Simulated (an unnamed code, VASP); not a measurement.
# PtS2: VASP beside the unnamed code

Wanted: the spread between two codes on one cell, functional and k mesh. The cell is generated by rule, not measured, and may not be a known phase. The cell is taken from a series of runs on this material, whose earlier steps may have relaxed, scaled, displaced or heated it; both programs get it as it stands.

Method: plane waves, with VASP 6.6.1 beside it; PBE, in the unnamed code.

The structure was built from a prototype and need not be the compound's stable phase.

## (1) The starting structure

It takes space group Pnnm (No. 58, orthorhombic). Conventional cell: a = 5.451 Å, b = 5.451 Å, c = 3.821 Å, α = 90.00°, β = 90.00°, γ = 90.00°. Nearest to Pt lie 6 S at 2.39 to 2.41 Å. Nearest to S lie 3 Pt at 2.39 to 2.41 Å. Farther neighbours and most contacts between anions are not listed.

As a file:

```cif
data_structure
_symmetry_space_group_name_H-M 'P 1'
_symmetry_Int_Tables_number 1
_cell_length_a 5.4510
_cell_length_b 5.4510
_cell_length_c 3.8209
_cell_angle_alpha 90.000
_cell_angle_beta 90.000
_cell_angle_gamma 90.000
_cell_volume 113.53
loop_
_atom_site_label
_atom_site_type_symbol
_atom_site_fract_x
_atom_site_fract_y
_atom_site_fract_z
_atom_site_occupancy
Pt1 Pt 0.00000 0.00000 0.00000 1
Pt2 Pt 0.50000 0.50000 0.50000 1
S3 S 0.32035 0.29959 0.00000 1
S4 S 0.67965 0.70041 0.00000 1
S5 S 0.82035 0.20041 0.50000 1
S6 S 0.17965 0.79959 0.50000 1
```

## (2) the unnamed code: single point, PBE, pair 1

The unnamed code runs on its default PAW (the set named soft_2) files.

A single point takes one fixed geometry, so differences don't come from the geometry; what else differs is listed under the comparison.

File input.yaml:

```yaml
crystal:
  lattice:
    - [5.4509941254, 0.0, 0.0]
    - [0.0, 5.4509941254, 0.0]
    - [0.0, 0.0, 3.8209341452]
  atoms:
    - { symbol: Pt, position: [0.0, 0.0, 0.0] }
    - { symbol: Pt, position: [0.5, 0.5, 0.5] }
    - { symbol: S, position: [0.3203484631, 0.2995931509, 0.0] }
    - { symbol: S, position: [0.6796515369, 0.7004068491, 0.0] }
    - { symbol: S, position: [0.8203484631, 0.2004068491, 0.5] }
    - { symbol: S, position: [0.1796515369, 0.7995931509, 0.5] }
kpoints:
  mp_grid: { grid: [6, 6, 8] }
hamiltonian:
  xc: pbe
scf:
  occupations: { method: methfessel_paxton, width: 0.15 }
output:
  forces: true
  stress: true
  eigenvalues: true
```

On the command line:

```bash
> dft run input.yaml --threads 8 --pin off --max-ram 14336MiB --backend cpu --events-out ev --progress --plain --runs-dir out
```

Numbers of over 12 decimals in the logs are rounded to 6 here.

Log:

```text
Engine: dft, aarch64-unknown-linux-gnu
Pseudopotentials: kind: paw
Pseudopotential: Pt, paw, valence charge 18, recommended cutoff 420 eV (normal), Pt.paw
Pseudopotential: S, paw, valence charge 6, recommended cutoff 420 eV (normal), S.paw
Functional definition: PBE
  parameter kappa = 0.804
  parameter beta = 0.066725
  exchange = pbe_x(kappa = kappa, mu = beta*pi^2/3)
  correlation = pbe_c(beta = beta)
Crystal: 6 atoms, lattice volume = 113.533 Å³
Basis set: ecut = 420 eV, 2217 PW (Γ), exchange–correlation on 80×80×54 points (8 copies of the dense FFT grid, shifted against one another)
Bands: 36, of which v1, the nominal top of the filled ones, is band 30 counted from 1 (29 counted from 0)
Symmetry: 8 space group operations
Space group: Pnnm (ITA 58), of the structure as read, at distance tolerance 4.8e-5 Å
k-points: 80 of 288
Non-local potential: Pt, projectors of the file, l = 0: 3, l = 1: 2, l = 2: 2, l = 3: 1
Non-local potential: S, projectors of the file, l = 0: 2, l = 1: 2, l = 2: 2
PAW form: soft (Blöchl's): semilocal exchange-correlation on the pseudo side does not see the compensation charge
PAW one-centre angular grid: Pt, 590 points (default); XC on 64 Gauss nodes
PAW one-centre angular grid: S, 110 points (default); XC on 64 Gauss nodes
Initial density: superposition of atomic densities (neutral atoms: chi_scale 0, normalization atom), corrected by the library's trained network
Initial wavefunctions: pseudopotential atomic-orbital guess
Functional: x = pbe(κ = 0.804, μ = 0.219515), c = pbe(β = 0.066725)
SCF iter   1: F=—  HF=-28654.492593 eV  |F-HF|=—  |Δ(HF+E_count)|=         —  Δρ=5.74e-3  dr2=3.05e-2  ethr=1.77e-3  ⟨swp⟩=6.0  Hψ=11619  notcnv=0
preconditioner: auto → Kerker (q_TF=auto, 2.453 Å⁻¹)  [metal: Δε(μ)=0.003 eV  Ē_g=8.279 eV  σ=0.150 eV  W_gap=0.01  n_scr=30 (ndim 8)  ℏωp=23.1 eV  f_vac=0.002  D(μ)=6.65/eV (n_scr^D=62)]
SCF iter   2: F=—  HF=-28654.488895 eV  |F-HF|=—  |Δ(HF+E_count)|=   3.70e-3  S|Δr|=    0.00e0  Δρ=2.92e-3  dr2=9.35e-3  ethr=5.08e-5  ⟨swp⟩=1.7  Hψ=3896  notcnv=0
SCF iter   3: F=—  HF=-28654.487367 eV  |F-HF|=—  |Δ(HF+E_count)|=   1.53e-3  S|Δr|=    0.00e0  Δρ=4.62e-4  dr2=1.58e-4  ethr=1.56e-5  ⟨swp⟩=2.4  Hψ=4403  notcnv=0
SCF iter   4: F=—  HF=-28654.487396 eV  |F-HF|=—  |Δ(HF+E_count)|=   2.86e-5  S|Δr|=    0.00e0  Δρ=1.20e-4  dr2=2.92e-5  ethr=2.64e-7  ⟨swp⟩=2.3  Hψ=4655  notcnv=0
SCF iter   5: F=—  HF=-28654.487577 eV  |F-HF|=—  |Δ(HF+E_count)|=   1.81e-4  S|Δr|=    0.00e0  Δρ=3.54e-5  dr2=2.35e-6  ethr=4.87e-8  ⟨swp⟩=2.4  Hψ=4235  notcnv=0
SCF iter   6: F=—  HF=-28654.487579 eV  |F-HF|=—  |Δ(HF+E_count)|=   1.66e-6  S|Δr|=    0.00e0  Δρ=1.17e-5  dr2=2.17e-7  ethr=3.91e-9  ⟨swp⟩=2.0  Hψ=4424  notcnv=0
SCF iter   7: F=-28654.487579 eV  HF=-28654.487579 eV  |F-HF|=6.71e-9  |Δ(HF+E_count)|=   2.07e-7  S|Δr|=    0.00e0  Δρ=2.86e-6  dr2=1.19e-8  ethr=1.67e-10  ⟨swp⟩=6.9  Hψ=11289  notcnv=0
SCF 1 converged in 7 iterations: F = -28654.487579 eV  dr2 = 1.19e-8
  greatest PAW one-centre occupation: 1.000 electrons in one spin orbital (limit 2), on the Pt atom at site 1 (counted from 0), in its partial waves of l = 0
SCF converged after 7 iterations
Stability not checked: this state was not tested for a lower state beside it, because cold or Methfessel-Paxton smearing, or corrected tetrahedra, fill the levels in a way that the test cannot read (fill_not_monotonic; see scf.lower_state_search)
Free energy (F): -28654.487579 eV
Harris-Foulkes:  -28654.487579 eV  (|F-HF|=6.71e-9)
Internal energy: -28654.484638 eV  (E = F + TS)
E sigma→0 (E₀):  -28654.486844 eV
Entropy (-TS):   -0.002941 eV (-0.490 meV/atom)
Fermi energy:    10.110410 eV
Step filling:    the computed levels leave a gap of 0.0016 eV = 0.0 smearing widths at the electron count; against every level under it full and every level over it empty, smearing changes F+E_penalty+E_count by +0.198 meV and its σ→0 estimate by +0.933 meV
--- Per-component energies (eV) ---
  E_band       = -669.532312
  E_kinetic    = 1696.681330
  E_local      = -5716.068612  (includes V_loc(G=0)·N_el)
  E_nonlocal   = 511.438838
  E_hartree    = 2192.939365
  E_xc         = -909.564807
  E_vxc        = -952.347472  (∫ρ·V_xc dr)
  E_paw        = -21307.765348  (= ΣΔE_a)
  E_vpaw       = -595.110908  (= ΣTr[D̂ρ^β])
  E_aug_tail   = 0.000396  (compensation charges beyond the density's cutoff)
  E_ewald      = -5122.145801
  E_smearing   = -0.002941  (= −TS)
  E_closure    = 0.000000  (closes the sum)
  Σ components = -28654.487579   (vs F -28654.487579, Δ=0.00e0)
--- Forces (eV/Å), atoms counted from 1 ---
  atom   1  Pt     0.00000000     0.00000000     0.00000000
  atom   2  Pt     0.00000000     0.00000000    -0.00000000
  atom   3  S      0.16566529    -0.15772285    -0.00000000
  atom   4  S     -0.16566529     0.15772285     0.00000000
  atom   5  S      0.16566529     0.15772285     0.00000000
  atom   6  S     -0.16566529    -0.15772285     0.00000000
  max |Σ_I F_I| component: 2.78e-17 eV/Å
--- Stress (GPa, compression-positive) ---
        0.435657      -0.000000      -0.000000
       -0.000000      -0.647102      -0.000000
       -0.000000      -0.000000      -0.302887
  P = ⅓ Tr σ = -0.1714 GPa (-1.714 kbar)
--- Band table (eV; the first three rows and the last of 80) ---
  k-point 0: bands = [... 26 lower, 8.8052, 9.7223, 9.9527, 9.9556, 10.2912, 12.6632, 12.6875, 12.9061, ... 2 higher]
  k-point 1: bands = [... 26 lower, 9.2279, 9.6953, 9.9508, 9.9556, 10.0771, 12.1229, 12.1828, 12.5288, ... 2 higher]
  k-point 2: bands = [... 26 lower, 9.4765, 9.6132, 9.8662, 9.9306, 10.0105, 11.4914, 11.5393, 11.6428, ... 2 higher]
  k-point 79: bands = [... 26 lower, 9.6833, 9.6833, 9.7589, 9.7589, 11.1796, 11.1796, 11.2509, 11.2509, ... 2 higher]
```

The job ended after 1.9 s (8 threads of Arm Neoverse V2, shared host).

In the SCF lines HF is the Harris–Foulkes energy and dr2 the Hartree energy of the density residual, in eV; the loop may stop once dr2 is under the threshold and the program's other checks hold. Hψ counts applications of the Hamiltonian.

The run ends at a pressure of -0.17 GPa, with forces up to 0.23 eV/Å.

## (3) VASP: single point, PBE, pair 1

The same cell, functional, mesh and smearing now go to VASP, with its own data sets.

Lines of VASP's logs that name or quote its potential files are left out.

File INCAR:

```
SYSTEM = PtS2
PREC = Accurate
ENCUT = 500
EDIFF = 1E-06
NELM = 120
ISMEAR = 1
SIGMA = 0.15
LREAL = .FALSE.
ALGO = Normal
GGA = PE
NBANDS = 28
LASPH = .TRUE.
LORBIT = 11
LWAVE = .FALSE.
LCHARG = .FALSE.
ISIF = 2
GGA_COMPAT = .FALSE.
KPAR = 2
```

File POSCAR:

```
PtS2
1.0
    5.4509941254      0.0000000000      0.0000000000
    0.0000000000      5.4509941254      0.0000000000
    0.0000000000      0.0000000000      3.8209341452
Pt S
2 4
Direct
    0.0000000000      0.0000000000      1.0000000000
    0.5000000000      0.5000000000      0.5000000000
    0.3203484631      0.2995931509      1.0000000000
    0.6796515369      0.7004068491      1.0000000000
    0.8203484631      0.2004068491      0.5000000000
    0.1796515369      0.7995931509      0.5000000000
```

File KPOINTS:

```
Automatic mesh
0
Gamma
6 6 8
0 0 0
```

Potentials, in the order of the species: Pt and S (PBE family, release 64).

On the command line:

```bash
> mpirun -np 2 vasp_std
```

Log:

```text
[banner, memory and clock lines left out]
running    2 mpi-ranks, on    1 nodes
 distrk:  each k-point on    1 cores,    2 groups
 distr:  one band on    1 cores,    1 groups

 POSCAR found type information on POSCAR PtS
 POSCAR found :  2 types and       6 ions
 LDA part: xc-table for (Slater+PW92), standard interpolation
 POSCAR, INCAR and KPOINTS ok, starting setup
 FFT: planning ... GRIDC
 FFT: planning ... GRID_SOFT
 FFT: planning ... GRID
 WAVECAR not read
 entering main loop
       N       E                     dE             d eps       ncg     rms          rms(c)
DAV:   1     0.255204773954E+03    0.25520E+03   -0.20270E+04  4504   0.137E+03
DAV:   2    -0.158666989351E+02   -0.27107E+03   -0.26393E+03  5580   0.270E+02
DAV:   3    -0.320266041174E+02   -0.16160E+02   -0.15762E+02  5356   0.655E+01
DAV:   4    -0.323818867542E+02   -0.35528E+00   -0.35418E+00  5496   0.108E+01
DAV:   5    -0.323887086607E+02   -0.68219E-02   -0.68205E-02  5320   0.151E+00    0.244E+01
DAV:   6    -0.299541279974E+02    0.24346E+01   -0.25862E+01  4844   0.374E+01    0.213E+01
DAV:   7    -0.289017244827E+02    0.10524E+01   -0.47864E+00  4736   0.176E+01    0.914E+00
DAV:   8    -0.288850031393E+02    0.16721E-01   -0.46212E-01  4980   0.329E+00    0.271E+00
DAV:   9    -0.288707614331E+02    0.14242E-01   -0.44573E-02  5104   0.167E+00    0.772E-01
DAV:  10    -0.288706553773E+02    0.10606E-03   -0.58727E-03  4952   0.430E-01    0.273E-01
DAV:  11    -0.288705905468E+02    0.64831E-04   -0.10596E-03  4972   0.214E-01    0.475E-02
DAV:  12    -0.288705845939E+02    0.59530E-05   -0.17813E-04  4968   0.103E-01    0.161E-02
DAV:  13    -0.288705830557E+02    0.15381E-05   -0.11175E-05  4968   0.246E-02    0.558E-03
DAV:  14    -0.288705832804E+02   -0.22470E-06   -0.10640E-06  2684   0.657E-03
   1 F= -.28870583E+02 E0= -.28869606E+02  d E =-.293272E-02
```

Parts of OUTCAR (step 3):

```text
ion  position               nearest neighbor table
   1  0.000  0.000  0.000-   3 2.39   4 2.39   5 2.41   6 2.41   5 2.41   6 2.41
   2  0.500  0.500  0.500-   5 2.39   6 2.39   3 2.41   4 2.41   3 2.41   4 2.41
   3  0.320  0.300  0.000-   1 2.39   2 2.41   2 2.41
   4  0.680  0.700  0.000-   1 2.39   2 2.41   2 2.41
   5  0.820  0.200  0.500-   2 2.39   1 2.41   1 2.41
   6  0.180  0.800  0.500-   2 2.39   1 2.41   1 2.41

  LATTYP: Found a simple tetragonal cell.
 ALAT       =     5.4509941254
 C/A-ratio  =     0.7009609729

 Subroutine GETGRP returns: Found  8 space group operations
 (whereof  4 operations were pure point group operations)

The static configuration has the point symmetry C_2h.
 The point group associated with its full space group is D_2h.

 Found     80 irreducible k-points:

   k-points           NKPTS =     80   k-points in BZ     NKDIM =     80   number of bands    NBANDS=     28

   dimension x,y,z NGX =    40 NGY =   40 NGZ =   28
   dimension x,y,z NGXF=    80 NGYF=   80 NGZF=   56

   ENCUT  =  500.0 eV  36.75 Ry    6.06 a.u.   9.94  9.94  6.97*2*pi/ulx,y,z

   NELECT =      44.0000    total number of electrons

 k-points in reciprocal lattice and weights: Automatic mesh
   0.00000000  0.00000000  0.00000000       0.003
   0.16666667  0.00000000  0.00000000       0.007
   0.00000000  0.16666667  0.00000000       0.007
   0.33333333  0.00000000  0.00000000       0.007
   0.00000000  0.33333333  0.00000000       0.007
   0.50000000  0.00000000  0.00000000       0.003
   0.00000000  0.50000000  0.00000000       0.003
   0.16666667  0.16666667  0.00000000       0.014
   0.33333333  0.16666667  0.00000000       0.014
[...]
-0.33333333  0.50000000  0.50000000       0.007
   0.50000000  0.50000000  0.50000000       0.003

 average (electrostatic) potential at core
       1 -68.9687       2 -68.9687       3 -85.9117       4 -85.9117       5 -85.9117
       6 -85.9117

 E-fermi :   6.0103

 k-point     1 :       0.0000    0.0000    0.0000
  band No.  band energies     occupation
    ...
     18       4.6301      2.00000
     19       4.7194      2.00000
     20       5.6240      2.00164
     21       5.8591      2.05190
     22       5.8620      2.04782
     23       6.1907     -0.07076
     24       8.5646     -0.00000
     25       8.5890     -0.00000
     26       8.8064     -0.00000
     27      10.3747      0.00000
    ...

 k-point     2 :       0.1667    0.0000    0.0000
  band No.  band energies     occupation
    ...
     18       4.4807      2.00000
     19       4.7121      2.00000
     20       5.4785      2.00001
     21       5.5335      2.00007
     22       5.9910      1.21644
     23       6.3759     -0.00306
     24       8.3938     -0.00000
     25       8.4907     -0.00000
     26       8.9786     -0.00000
     27      10.5345      0.00000
    ...

 k-point     3 :       0.0000    0.1667    0.0000
  band No.  band energies     occupation
    ...
     17       3.1052      2.00000
     18       4.5290      2.00000
     19       4.7157      2.00000
     20       5.4847      2.00001
     21       5.5740      2.00031
     22       6.0863      0.25257
     23       6.3883     -0.00212
     24       8.3619     -0.00000
     25       8.5060     -0.00000
     26       8.9516     -0.00000
    ...

  Total        0.1176581     -0.6527200     -0.4970913      0.0000000      0.0000000      0.0000000
  in kB        1.6603948     -9.2112066     -7.0149689      0.0000000      0.0000000      0.0000000
  external PRESSURE =      -4.8552602 kB  Pullay stress =       0.0000000 kB

  energy-cutoff  :      500.00
  volume of cell :      113.53
      direct lattice vectors                 reciprocal lattice vectors
     5.450994125  0.000000000  0.000000000     0.183452775  0.000000000  0.000000000
     0.000000000  5.450994125  0.000000000     0.000000000  0.183452775  0.000000000
     0.000000000  0.000000000  3.820934145     0.000000000  0.000000000  0.261716104

 POSITION                                       TOTAL-FORCE (eV/Angst)
 -----------------------------------------------------------------------------------
      0.00000      0.00000      0.00000        -0.000000      0.000000      0.000000
      2.72550      2.72550      1.91047        -0.000000      0.000000      0.000000
      1.74622      1.63308      0.00000         0.172672     -0.152365      0.000000
      3.70478      3.81791      0.00000        -0.172672      0.152365     -0.000000
      4.47171      1.09242      1.91047         0.172672      0.152365      0.000000
      0.97928      4.35858      1.91047        -0.172672     -0.152365     -0.000000
 -----------------------------------------------------------------------------------
    total drift:                                0.000000     -0.000000     -0.000000

  FREE ENERGIE OF THE ION-ELECTRON SYSTEM (eV)
  ---------------------------------------------------
  free  energy   TOTEN  =       -28.8705832804 eV

  energy  without entropy=      -28.8676505563  energy(sigma->0) =      -28.86960571

 total charge
# of ion       s       p       d       tot
------------------------------------------
    1        0.649   0.698   7.979   9.327
    2        0.649   0.698   7.979   9.327
    3        1.358   2.261   0.000   3.619
    4        1.358   2.261   0.000   3.619
    5        1.358   2.261   0.000   3.619
    6        1.358   2.261   0.000   3.619
--------------------------------------------------
tot          6.729  10.442  15.959  33.130

[... 3 further parts left out ...]
```

The run ends at a pressure of -0.49 GPa, with forces up to 0.23 eV/Å.

## (4) Differences

Known differences besides the potentials themselves: the data sets hold 60 valence electrons in the unnamed code (on its default PAW (the set named soft_2) files) and 44 in VASP; the cutoff is 420 eV in the unnamed code and 500 eV in VASP. Total energies have different zeros and are not compared.

The two programs side by side:

```tsv
quantity	unnamed code	VASP	difference
pressure (GPa)	-0.17	-0.49	+0.31
```

Forces (eV/Å; atoms numbered as in POSCAR):

```tsv
atom	unnamed code x, y, z	VASP x, y, z
Pt1	0.000, 0.000, 0.000	0.000, 0.000, 0.000
Pt2	0.000, 0.000, 0.000	0.000, 0.000, 0.000
S3	0.166, -0.158, 0.000	0.173, -0.152, 0.000
S4	-0.166, 0.158, 0.000	-0.173, 0.152, 0.000
S5	0.166, 0.158, 0.000	0.173, 0.152, 0.000
S6	-0.166, -0.158, 0.000	-0.173, -0.152, 0.000
```

The forces differ by 4.2 meV/Å r.m.s., which is 3.8 % of the r.m.s. force of 0.109 eV/Å (both taken over all components).

## (5) VASP: single point, PBE, pair 2

A single point takes one fixed geometry, so differences don't come from the geometry; what else differs is listed under the comparison.

INCAR is that of step 3.

File POSCAR:

```
PtS2
1.0
    5.4509941254      0.0000000000      0.0000000000
    0.0000000000      5.4509941254      0.0000000000
    0.0000000000      0.0000000000      3.8209341452
Pt S
2 4
Direct
    0.0000000000      0.0000000000      1.0000000000
    0.5000000000      0.5000000000      0.5000000000
    0.3281317052      0.2918099088      1.0000000000
    0.6718682948      0.7081900912      1.0000000000
    0.8281317052      0.2081900912      0.5000000000
    0.1718682948      0.7918099088      0.5000000000
```

KPOINTS is that of step 3.

On the command line:

```bash
> mpirun -np 2 vasp_std
```

Log:

```text
[... set-up lines as in an earlier step ...]
 entering main loop
       N       E                     dE             d eps       ncg     rms          rms(c)
DAV:   1     0.254884439657E+03    0.25488E+03   -0.20267E+04  4504   0.137E+03
DAV:   2    -0.159847113768E+02   -0.27087E+03   -0.26379E+03  5596   0.270E+02
DAV:   3    -0.321088027952E+02   -0.16124E+02   -0.15697E+02  5360   0.654E+01
DAV:   4    -0.324620251432E+02   -0.35322E+00   -0.35231E+00  5500   0.108E+01
[...]
DAV:  12    -0.289436691981E+02   -0.17489E-05   -0.14651E-04  4948   0.916E-02    0.214E-02
DAV:  13    -0.289436690745E+02    0.12362E-06   -0.10962E-05  4924   0.264E-02    0.780E-03
DAV:  14    -0.289436695161E+02   -0.44162E-06   -0.16450E-06  2696   0.804E-03
   1 F= -.28943670E+02 E0= -.28943557E+02  d E =-.337813E-03
```

OUTCAR, selected parts (step 5):

```text
  Total        0.2014391     -1.0035811     -0.9275588      0.0000000      0.0000000      0.0000000
  in kB        2.8427149    -14.1625700    -13.0897405      0.0000000      0.0000000      0.0000000
  external PRESSURE =      -8.1365319 kB  Pullay stress =       0.0000000 kB

 POSITION                                       TOTAL-FORCE (eV/Angst)
 -----------------------------------------------------------------------------------
      0.00000      0.00000      0.00000        -0.000000     -0.000000      0.000000
      2.72550      2.72550      1.91047        -0.000000     -0.000000      0.000000
      1.78864      1.59065      0.00000         0.282897     -0.242216     -0.000000
      3.66235      3.86034      0.00000        -0.282897      0.242216      0.000000
      4.51414      1.13484      1.91047         0.282897      0.242216      0.000000
      0.93685      4.31615      1.91047        -0.282897     -0.242216      0.000000
 -----------------------------------------------------------------------------------
    total drift:                                0.000000     -0.000000     -0.000000

  FREE ENERGIE OF THE ION-ELECTRON SYSTEM (eV)
  ---------------------------------------------------
  free  energy   TOTEN  =       -28.9436695161 eV

  energy  without entropy=      -28.9433317029  energy(sigma->0) =      -28.94355691

[... 2 parts as in an earlier step ...]

[... 1 further part left out ...]
[key lines of the parts left out:]
E-fermi :   6.0385
```

The run ends at a pressure of -0.81 GPa, with forces up to 0.37 eV/Å.

(Continued in part 2 of 2.)

[Lines on the potential files, build, host, timing and source positions are cut from VASP's logs without a mark.]

[Logs are printed without paths, hosts, clocks, repeated set-up lines and the standing remarks that a program may print on its own settings, such as how far it seeks lower states.]

[Hosts, paths, dates, database ids (printed as entryN), source tags and the programs' standing remarks are cut or masked in the printed files.]

[VASP runs that did not converge can be left out without a line of their own.]
